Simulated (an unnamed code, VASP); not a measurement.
## Two plane-wave programs on RuBr2

```
Br Ru
1.0
     0.00000    3.25405    3.25405
     3.25405    0.00000    3.25405
     3.25405    3.25405    0.00000
Br Ru
2 1
Direct
  0.25000 0.25000 0.25000
  0.75000 0.75000 0.75000
  0.00000 0.00000 0.00000
```

The cell was built by a generator and needn't be a form met in nature.

Alike in both runs: task single point; functional r2SCAN; k mesh 5 × 5 × 5; occupations gaussian, width 0.05 eV; no spin polarisation; Hubbard terms Ru d U = 4.0 eV.

|  | VASP | unnamed code |
| --- | --- | --- |
| version | VASP 6.6.1 | unnamed code |
| potentials or method | VASP PAW PBE potentials, release 64 (Br, Ru_pv) | PAW plane waves |
| plane-wave cutoff (eV) | 520 | 500 |
| valence electrons in the cell | 28 | 30 |

|  | VASP | unnamed code | unnamed code less VASP |
| --- | --- | --- | --- |
| gap on the k mesh at the Fermi level (eV) | none | none | - |
| pressure (GPa) | -2.3 | -3.8 | -1.48 |

The programs project onto different local orbitals, so the same U acts differently. A gap of «none» marks a metal or a gap that the smearing closes. The two sets of potentials don't hold the same shells in valence. The unnamed code warned: «filled_band_counts_differ_across_k_points».

Caveats: the PAW data sets were made with another functional, which shifts forces and pressure a little (VASP); U without spin polarisation on a metal has little footing.

How long it took:

|  | VASP | unnamed code |
| --- | --- | --- |
| wall time | not given | 4 s |
| run on | 1 core | 1 thread |
| processor | Intel Xeon Platinum 8375C (Ice Lake) | Arm Neoverse V2 |
| launch command | `mpirun -np 1 vasp_std > vasp.out` | `dft run input.yaml --threads 1 --pin off --max-ram 2560MiB --backend cpu --events-out ev --progress --plain --runs-dir out` |

Each run was timed once on a shared host, so it is rough. A time includes anything else that the run computed. The unnamed code was a development build. These times show the scale of the cost.
